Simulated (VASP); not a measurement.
VASP runs on Sn (diamond) share one base input (PBE GGA, plane waves, VASP's PBE PAW potentials (set 64)) and change the settings named in each case.

POSCAR:
```
Sn
1
    0.0000000000     3.2665100000     3.2526990000
    3.2590530000     0.0000000000     3.2526990000
    3.2590530000     3.2665100000     0.0000000000
Sn
2
Direct
  0.0000000000   0.0000000000   0.0000000000
  0.2366050000   0.2633950000   0.2633950000
```

**INCAR**
```
! general
SYSTEM   =  Sn
PREC     =  Accurate
ENCUT    =  400
LREAL    =  F
LASPH    =  T

! electronic loop
EDIFF    =  1E-6
NELM     =  100
ALGO     =  Normal
LMAXMIX  =  4

! smearing
ISMEAR   =  0
SIGMA    =  0.05

! functional
GGA      =  PE

! ions
ISIF     =  2

! output
LWAVE    =  F
LCHARG   =  F
```

File KPOINTS:
```
K-points
0
gamma
  6 6 6
```

POTCAR, in this order: Sn_d (PBE.64 set). Program: vasp_std.

```tsv
change	E(σ→0) (eV/atom)	pressure (GPa)	largest force (eV/Å)	−TS (eV)	irreducible k-points
base run	-3.7980	2.70	0.665	-0.0005	68
KGAMMA = .TRUE., KSPACING = 0.3, KPOINTS file removed	-3.7980	2.70	0.665	-0.0005	68
KGAMMA = .TRUE., KSPACING = 0.8, KPOINTS file removed	-3.5331	4.46	0.456	-0.0034	10
KGAMMA = .TRUE., KSPACING = 0.16, KPOINTS file removed	-3.8149	2.65	0.667	-0.0001	366
KGAMMA = .FALSE., KSPACING = 0.5, KPOINTS file removed	(withheld)	2.71	(withheld)	(withheld)	64
KGAMMA = .TRUE., KSPACING = 0.25, KPOINTS file removed	(withheld)	2.71	(withheld)	-0.0005	100
```

### Question
Complete the blanks.

### Answer

- KGAMMA = .TRUE., KSPACING = 0.25, KPOINTS file removed, E(σ→0) (eV/atom): -3.8069
- KGAMMA = .TRUE., KSPACING = 0.25, KPOINTS file removed, largest force (eV/Å): 0.640
- KGAMMA = .FALSE., KSPACING = 0.5, KPOINTS file removed, E(σ→0) (eV/atom): -3.8105
- KGAMMA = .FALSE., KSPACING = 0.5, KPOINTS file removed, largest force (eV/Å): 0.619
- KGAMMA = .FALSE., KSPACING = 0.5, KPOINTS file removed, −TS (eV): -0.0006

Unless said otherwise, spin-orbit coupling is left out, though it shifts the bands of the heavy elements here.

Left out are runs that ran out of time, are held back, or changed the cell or the kind of run, fixed moments of cells without a moment, rows past the twelfth, gaps on odd meshes, pressures of charged cells and columns that move by less than the noise.

The compound is Sn in the diamond structure, grey tin, stable below 13 °C. The cell was not relaxed at this level, it is distorted from the ideal structure.
